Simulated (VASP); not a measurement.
Input of a VASP 6.6.1 run:

Contents of INCAR:

```
ALGO = Normal
EDIFF = 1E-6
ENCUT = 520
GGA = PE
ISIF = 2
ISMEAR = 0
ISPIN = 2
LASPH = True
LCHARG = True
LELF = True
LMAXMIX = 4
LORBIT = 11
LREAL = False
LVHAR = True
LWAVE = False
MAGMOM = 0 2.83 0 0 0
NBANDS = 30
NELM = 150
PREC = Accurate
SIGMA = 0.02
```

Contents of KPOINTS:

```
k-points
0
Gamma
  6 6 6
```

POSCAR

```
LiVI3
1.0
    5.6592080946      0.0000000000      0.0000000000
    0.0000000000      5.6592080946      0.0000000000
    0.0000000000      0.0000000000      5.6592080946
Li V I
1 1 3
Direct
    0.5000000000      0.5000000000      0.5000000000
    0.0000000000      0.0000000000      0.0000000000
    0.5000000000      0.0000000000      0.0000000000
    0.0000000000      0.5000000000      0.0000000000
    0.0000000000      0.0000000000      0.5000000000
```

Potentials or basis: VASP PAW PBE potentials, release 64 (Li_sv, V_sv, I).

Run with:

```sh
$ cat potpaw_PBE.64/Li_sv/POTCAR potpaw_PBE.64/V_sv/POTCAR potpaw_PBE.64/I/POTCAR > POTCAR
$ mpirun -np 1 vasp_std > vasp.out
```

Q: What does it give for the site moments?

A: Li +0.00; V +2.58; I -0.01 μB.

Q: Predict the band gap on the k mesh.

A: 0.39 eV, indirect (least direct gap 0.41 eV).

Caveat: spin-orbit coupling is left out, which moves the levels of the heavy elements. A k mesh can miss the band edges.

Run time: the PBE single point behind this (5 atoms in its input) took 2.3 min on one MPI rank of AMD EPYC 9R45 (Zen 5). The host was shared with other jobs, which can slow a run.
